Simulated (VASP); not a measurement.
Ab initio molecular dynamics of Pt, 27 atoms on a 1×1×1 Γ-centred mesh, 50 steps of 2 fs from the perfect lattice with velocities for 500 K (constant energy). Calculation: PBE GGA, VASP's PBE PAW potentials (set 64) (plane waves; VASP 6.6.1).

Last frame:

```
Pt
1.0
    0.00000     5.88000     5.88000
    5.88000     0.00000     5.88000
    5.88000     5.88000     0.00000
Pt
27
Cartesian
  0.02085  -0.07150  -0.16012
  2.24217   1.81161   0.09049
  3.54763   3.81463  -0.28108
  1.68159   0.33572   2.07909
  4.01574   2.16120   1.77232
  5.91937   3.60327   2.21192
  3.81449   0.04003   4.11419
  6.01356   1.90369   3.98504
  7.96964   4.05175   3.57482
 -0.05610   2.05204   1.99095
  2.00752   3.88281   2.04285
  3.96482   6.19077   1.87486
  1.85230   2.23364   4.19681
  4.07354   3.98412   3.72132
  5.97193   5.78198   3.92002
  4.24109   1.78687   5.79619
  5.52834   3.85791   5.88280
  7.73869   5.57094   5.76714
 -0.02569   3.72372   4.08251
  1.90523   6.03964   3.75870
  3.98630   7.62515   3.97198
  1.53202   3.93662   6.04267
  3.57337   5.44388   5.91920
  5.79053   7.73714   5.82766
  4.22661   4.20830   7.92634
  6.06863   6.12051   7.95236
  8.23585   8.01356   7.77895
```

**Question.** Give the radial distribution function of this frame (0.1 Å smoothing).

**Answer.** 
(r (Å), g(r)): (0.900, 0.00); (1.000, 0.00); (1.100, 0.00); (1.200, 0.00); (1.300, 0.00); (1.400, 0.00); (1.500, 0.00); (1.600, 0.00); (1.700, 0.00); (1.800, 0.00); (1.900, 0.00); (2.000, 0.00); (2.100, 0.01); (2.200, 0.08); (2.300, 0.54); (2.400, 1.55); (2.500, 2.49); (2.600, 2.91); (2.700, 2.79); (2.800, 2.33); (2.900, 1.91); (3.000, 1.47); (3.100, 1.07); (3.200, 0.80); (3.300, 0.55); (3.400, 0.37); (3.500, 0.34); (3.600, 0.40); (3.700, 0.49); (3.800, 0.61); (3.900, 0.72); (4.000, 0.79); (4.100, 0.78); (4.200, 0.70); (4.300, 0.69); (4.400, 0.82); (4.500, 1.04); (4.600, 1.36); (4.700, 1.68); (4.800, 1.77); (4.900, 1.63); (5.000, 1.36)
The highest peak lies at 2.60 Å.

Over the second half of the run the temperature averaged 1418 K and the pressure 28.3 GPa; the conserved energy drifted by 0.1 meV/atom. The run is too short for converged averages, and the Γ point alone samples so small a cell so crudely that the perfect lattice is unstable: the potential energy falls as the atoms leave their sites, so the cell heats up where a stable crystal would cool. The heating, the high pressure and the strong distortion behind this g(r) are artefacts of the calculation, not properties of fcc Pt at 500 K.

The cell is a supercell, built from Pt (fcc). Its lattice is the typed one, not relaxed at this level.
